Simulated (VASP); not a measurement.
# Be2Fe (Fd-3m) in VASP: density of states with PBE

Aim: the density of states of Be2Fe with PBE.

Everything below comes from runs of VASP 6.6.1. Logs are shortened: lines on timing, memory, paths and dates and some standing lists are left out, and cuts for length are marked.

## 1. Starting point

The structure is cubic, space group Fd-3m (No. 227). The conventional cell has a = 5.893 Å, b = 5.893 Å, c = 5.893 Å, α = 90.00°, β = 90.00°, γ = 90.00°. Around Be (site symmetry -3m) lie 6 Be at 2.08 Å. Fe (site symmetry -43m) is surrounded by 12 Be at 2.44 Å and 4 Fe at 2.55 Å.

The cell was built by a generator and needn't be a form met in nature.

## 2. Density of states, PBE, collinear spin, typed start

POSCAR reads:

```
Be2Fe
1.0
    0.0000000000      2.9465761474      2.9465761474
    2.9465761474      0.0000000000      2.9465761474
    2.9465761474      2.9465761474      0.0000000000
Be Fe
4 2
Direct
    0.6250000000      0.6250000000      0.6250000000
    0.6250000000      0.6250000000      0.1250000000
    0.6250000000      0.1250000000      0.6250000000
    0.1250000000      0.6250000000      0.6250000000
    0.0000000000      0.0000000000      0.0000000000
    0.2500000000      0.2500000000      0.2500000000
```

INCAR.step1 reads:

```
SYSTEM = Be2Fe
ALGO = Normal
EDIFF = 1E-6
ENCUT = 520
GGA = PE
ISIF = 2
ISMEAR = 0
ISPIN = 2
LASPH = .TRUE.
LCHARG = .TRUE.
LMAXMIX = 4
LREAL = .FALSE.
LWAVE = .FALSE.
MAGMOM = 0 0 0 0 2.06 2.06
NBANDS = 25
NELM = 150
PREC = Accurate
SIGMA = 0.1
```

KPOINTS.step1 reads:

```
k-points
0
G
  10 10 10
  0 0 0
```

INCAR.step2 reads:

```
SYSTEM = Be2Fe
ALGO = Normal
EDIFF = 1E-6
ENCUT = 520
GGA = PE
ICHARG = 11
ISIF = 2
ISMEAR = -5
ISPIN = 2
LASPH = .TRUE.
LCHARG = .FALSE.
LMAXMIX = 4
LORBIT = 11
LREAL = .FALSE.
LWAVE = .FALSE.
MAGMOM = 0 0 0 0 2.06 2.06
NBANDS = 25
NEDOS = 2001
NELM = 150
PREC = Accurate
SIGMA = 0.1
```

KPOINTS.step2 reads:

```
k-points
0
G
  15 15 15
  0 0 0
```

Potentials or basis: VASP PAW PBE potentials, release 64 (Be, Fe).

Run with:

```console
> cat potpaw_PBE.64/Be/POTCAR potpaw_PBE.64/Fe/POTCAR > POTCAR
> cp INCAR.step1 INCAR
> cp KPOINTS.step1 KPOINTS
> mpirun -np 1 vasp_std > vasp.out
> cp INCAR.step2 INCAR
> cp KPOINTS.step2 KPOINTS
> mpirun -np 1 vasp_std > vasp.out
```

OUTCAR:

```text
SYSTEM = Be2Fe
   EDIFF = 1E-6
   ENCUT = 520
   GGA = PE
   ICHARG = 11
   ISIF = 2
   ISMEAR = -5
   ISPIN = 2
   LASPH = .TRUE.
   LORBIT = 11
   LREAL = .FALSE.
   NELM = 150
   PREC = Accurate

 ion  position               nearest neighbor table
   1  0.625  0.625  0.625-   2 2.08   3 2.08   4 2.08   2 2.08   3 2.08   4 2.08   6 2.44   5 2.44
                             6 2.44   5 2.44   6 2.44   5 2.44
   2  0.625  0.625  0.125-   1 2.08   1 2.08   3 2.08   4 2.08   3 2.08   4 2.08   6 2.44   5 2.44
                             6 2.44   5 2.44   6 2.44   5 2.44
   3  0.625  0.125  0.625-   1 2.08   2 2.08   1 2.08   2 2.08   4 2.08   4 2.08   5 2.44   6 2.44
                             5 2.44   6 2.44   6 2.44   5 2.44
   4  0.125  0.625  0.625-   1 2.08   2 2.08   3 2.08   1 2.08   2 2.08   3 2.08   5 2.44   6 2.44
                             5 2.44   5 2.44   6 2.44   6 2.44
   5  0.000  0.000  0.000-   1 2.44   2 2.44   3 2.44   1 2.44   2 2.44   4 2.44   1 2.44   3 2.44
                             4 2.44   2 2.44   3 2.44   4 2.44   6 2.55   6 2.55   6 2.55   6 2.55
   6  0.250  0.250  0.250-   2 2.44   3 2.44   4 2.44   1 2.44   3 2.44   4 2.44   1 2.44   2 2.44
                             4 2.44   1 2.44   2 2.44   3 2.44   5 2.55   5 2.55   5 2.55   5 2.55

  LATTYP: Found a face centered cubic cell.
 ALAT       =     5.8931522948

  Lattice vectors:

 A1 = (   0.0000000000,   2.9465761474,   2.9465761474)
 A2 = (   2.9465761474,   0.0000000000,   2.9465761474)
 A3 = (   2.9465761474,   2.9465761474,   0.0000000000)

Analysis of symmetry for initial positions (statically):
=====================================================================
 Subroutine PRICEL returns:
 Original cell was already a primitive cell.

 Routine SETGRP: Setting up the symmetry group for a
 face centered cubic supercell.

 Subroutine GETGRP returns: Found 48 space group operations
 (whereof 24 operations were pure point group operations)
 out of a pool of 48 trial point group operations.

The static configuration has the point symmetry T_d .
 The point group associated with its full space group is O_h .

Analysis of symmetry for dynamics (positions and initial velocities):
=====================================================================
 Subroutine PRICEL returns:
 Original cell was already a primitive cell.

 Routine SETGRP: Setting up the symmetry group for a
 face centered cubic supercell.

 Subroutine GETGRP returns: Found 48 space group operations
 (whereof 24 operations were pure point group operations)
 out of a pool of 48 trial point group operations.

The dynamic configuration has the point symmetry T_d .
 The point group associated with its full space group is O_h .

Analysis of structural, dynamic, and magnetic symmetry:
[... 163 lines left out ...]
  ext. energy  EPLUGINS =         0.00000000
  ---------------------------------------------------
  free energy    TOTEN  =       -33.14687587 eV

  energy without entropy =      -33.14687587  energy(sigma->0) =      -33.14687587

 E-fermi :   6.5233     XC(G=0): -11.9265

 val. band max:        6.5519297680   @ k =   0.4667   0.1333   0.0000
 cond. band min:       6.4935780642   @ k =   0.4000   0.3333   0.0000
 fundamental gap:     -0.0583517038
 Fermi energy:         6.5233030250

 spin component 1

 k-point     1 :       0.0000    0.0000    0.0000
  band No.  band energies     occupation
      1      -3.4872      1.00000
      2       2.5703      1.00000
      3       2.5703      1.00000
      4       3.0318      1.00000
      5       3.0318      1.00000
      6       3.0318      1.00000
[... 637 lines left out ...]
     23      15.0227      0.00000
     24      16.4207      0.00000

 [... further k-points ...]

 spin component 2

 k-point     1 :       0.0000    0.0000    0.0000
  band No.  band energies     occupation
      1      -3.5204      1.00000
      2       3.2092      1.00000
      3       3.6138      1.00000
      4       3.6138      1.00000
      5       3.6138      1.00000
      6       3.8404      1.00000
[... 637 lines left out ...]
     23      15.2772      0.00000
     24      16.6285      0.00000

 [... further k-points ...]

 [bands above 24 left out]

------------------------ aborting loop because EDIFF is reached ----------------------------------------

  FORCE on cell =-STRESS in cart. coord.  units (eV):
  Direction    XX          YY          ZZ          XY          YZ          ZX
  --------------------------------------------------------------------------------------
  -------------------------------------------------------------------------------------
  Total        0.1191986      0.1191986      0.1191986      0.0000000     -0.0000000      0.0000000
  in kB        3.7324904      3.7324904      3.7324904      0.0000000     -0.0000000      0.0000000
  external PRESSURE =       3.7324904 kB  Pullay stress =       0.0000000 kB

 VOLUME and BASIS-vectors are now :
 -----------------------------------------------------------------------------
  energy-cutoff  :      520.00
  volume of cell :       51.17
      direct lattice vectors                 reciprocal lattice vectors
     0.000000000  2.946576147  2.946576147    -0.169688471  0.169688471  0.169688471
     2.946576147  0.000000000  2.946576147     0.169688471 -0.169688471  0.169688471
     2.946576147  2.946576147  0.000000000     0.169688471  0.169688471 -0.169688471

 POSITION                                       TOTAL-FORCE (eV/Angst)
 -----------------------------------------------------------------------------------
      3.68322      3.68322      3.68322        -0.000000     -0.000000     -0.000000
      2.20993      2.20993      3.68322        -0.000000     -0.000000     -0.000000
      2.20993      3.68322      2.20993        -0.000000     -0.000000     -0.000000
      3.68322      2.20993      2.20993        -0.000000     -0.000000     -0.000000
      0.00000      0.00000      0.00000         0.000000     -0.000000     -0.000000
      1.47329      1.47329      1.47329        -0.000000      0.000000      0.000000
 -----------------------------------------------------------------------------------
    total drift:                               -0.000000     -0.000000      0.000000

  FREE ENERGIE OF THE ION-ELECTRON SYSTEM (eV)
  ---------------------------------------------------
  free  energy   TOTEN  =       -33.1468758709 eV

  energy  without entropy=      -33.1468758709  energy(sigma->0) =      -33.14687587

 total charge

# of ion       s       p       d       tot
------------------------------------------
    1        0.461   0.817   0.000   1.278
    2        0.461   0.817   0.000   1.278
    3        0.461   0.817   0.000   1.278
    4        0.461   0.817   0.000   1.278
    5        0.440   0.572   6.268   7.281
    6        0.440   0.572   6.268   7.281
--------------------------------------------------
tot          2.724   4.413  12.537  19.674

 magnetization (x)

# of ion       s       p       d       tot
------------------------------------------
    1       -0.011  -0.057   0.000  -0.067
    2       -0.011  -0.057   0.000  -0.067
    3       -0.011  -0.057   0.000  -0.067
    4       -0.011  -0.057   0.000  -0.067
    5        0.003  -0.014   1.848   1.837
    6        0.003  -0.014   1.848   1.837
--------------------------------------------------
tot         -0.037  -0.255   3.695   3.404
```

OUTCAR.step1:

```text
SYSTEM = Be2Fe
   EDIFF = 1E-6
   ENCUT = 520
   GGA = PE
   ISIF = 2
[... 1566 lines left out ...]
      2.20993      3.68322      2.20993        -0.000000     -0.000000      0.000000
      3.68322      2.20993      2.20993        -0.000000     -0.000000      0.000000
      0.00000      0.00000      0.00000        -0.000000     -0.000000     -0.000000
      1.47329      1.47329      1.47329         0.000000      0.000000      0.000000
 -----------------------------------------------------------------------------------
    total drift:                               -0.000000     -0.000000      0.000000

  FREE ENERGIE OF THE ION-ELECTRON SYSTEM (eV)
  ---------------------------------------------------
  free  energy   TOTEN  =       -33.1547097737 eV

  energy  without entropy=      -33.1412232081  energy(sigma->0) =      -33.14796649
```

OSZICAR.step1:

```text
N       E                     dE             d eps       ncg     rms          rms(c)
DAV:   1     0.117602958591E+03    0.11760E+03   -0.98109E+03  4716   0.101E+03
DAV:   2    -0.363754886175E+02   -0.15398E+03   -0.14194E+03  4723   0.236E+02
DAV:   3    -0.442096574290E+02   -0.78342E+01   -0.75255E+01  5954   0.638E+01
DAV:   4    -0.443490967151E+02   -0.13944E+00   -0.13899E+00  5774   0.829E+00
DAV:   5    -0.443513573042E+02   -0.22606E-02   -0.22597E-02  6032   0.110E+00    0.288E+01
DAV:   6    -0.625572590866E+02   -0.18206E+02   -0.11537E+02  6019   0.162E+02    0.648E+01
DAV:   7    -0.328302343506E+02    0.29727E+02   -0.15651E+02  5561   0.118E+02    0.885E+00
DAV:   8    -0.330498985699E+02   -0.21966E+00   -0.22751E+00  5374   0.896E+00    0.604E+00
DAV:   9    -0.331082595001E+02   -0.58361E-01   -0.17840E-01  6455   0.374E+00    0.403E+00
DAV:  10    -0.331330724387E+02   -0.24813E-01   -0.29410E-02  7199   0.151E+00    0.272E+00
DAV:  11    -0.331534992047E+02   -0.20427E-01   -0.32185E-02  6526   0.225E+00    0.841E-01
DAV:  12    -0.331546758791E+02   -0.11767E-02   -0.90395E-03  6911   0.879E-01    0.170E-01
DAV:  13    -0.331546881677E+02   -0.12289E-04   -0.74796E-04  7039   0.219E-01    0.412E-02
DAV:  14    -0.331547115846E+02   -0.23417E-04   -0.44879E-05  4960   0.480E-02    0.325E-02
DAV:  15    -0.331547088450E+02    0.27397E-05   -0.11326E-05  6305   0.279E-02    0.824E-03
DAV:  16    -0.331547097737E+02   -0.92874E-06   -0.21171E-06  4493   0.141E-02
   1 F= -.33154710E+02 E0= -.33147966E+02  d E =-.134866E-01  mag=     3.4224
```

It took 2.5 min on 1 thread of AMD EPYC 9R45 (Zen 5), shared host; peak memory 0.32 GiB.

Results:

```yaml
Net_moment: 3.42 μB per cell
Site_moments: Be -0.07; Fe +1.84 μB
Valence_electrons_inside_the_program's_atomic_spheres: Be 1.28; Fe 7.28
```

Levels at points of the mesh, in eV from the Fermi level:
Spin up:
| k point | band 10 | band 11 | band 12 | band 13 | band 14 | band 15 | band 16 | band 17 | band 18 | band 19 |
| --- | --- | --- | --- | --- | --- | --- | --- | --- | --- | --- |
| (0.00, 0.00, 0.00) | -2.99 | -1.23 | -1.23 | 2.07 | 2.07 | 2.07 | 4.98 | 5.15 | 5.15 | 5.15 |
Spin down:
| k point | band 7 | band 8 | band 9 | band 10 | band 11 | band 12 | band 13 | band 14 |
| --- | --- | --- | --- | --- | --- | --- | --- | --- |
| (0.00, 0.00, 0.00) | -2.68 | -1.79 | -1.79 | -1.79 | 1.00 | 1.00 | 3.17 | 3.17 |

States per cell in windows of 1 eV (zero at the Fermi level; states under -8 eV left out):
```tsv
from (eV)	up	down	Fe5_d_up	Fe6_d_up	Fe5_d_down	Fe6_d_down	Be1_p_down	Be2_p_down
-8.0	0.46	0.45	0.01	0.01	0.01	0.01	0.01	0.01
-7.0	0.66	0.61	0.04	0.04	0.02	0.02	0.03	0.03
-6.0	0.76	0.61	0.08	0.08	0.03	0.03	0.04	0.04
-5.0	1.03	0.80	0.18	0.18	0.06	0.06	0.06	0.06
-4.0	2.49	0.88	0.76	0.76	0.12	0.12	0.05	0.05
-3.0	3.51	2.00	1.30	1.30	0.41	0.41	0.12	0.12
-2.0	3.14	3.11	1.27	1.27	1.05	1.05	0.09	0.09
-1.0	1.22	1.33	0.44	0.44	0.48	0.48	0.04	0.04
0.0	1.08	2.48	0.27	0.27	1.09	1.09	0.02	0.02
1.0	0.47	1.94	0.10	0.10	0.76	0.76	0.04	0.04
2.0	0.45	0.57	0.08	0.08	0.16	0.16	0.03	0.03
3.0	0.37	0.49	0.06	0.06	0.12	0.12	0.03	0.03
4.0	0.55	0.39	0.08	0.08	0.09	0.09	0.03	0.03
5.0	1.18	1.28	0.12	0.12	0.20	0.20	0.09	0.09
6.0	0.79	0.85	0.08	0.08	0.11	0.11	0.06	0.06
7.0	1.05	1.06	0.09	0.09	0.11	0.11	0.08	0.08
```

Caveat: tetrahedron occupations give inexact forces and stress in metals.
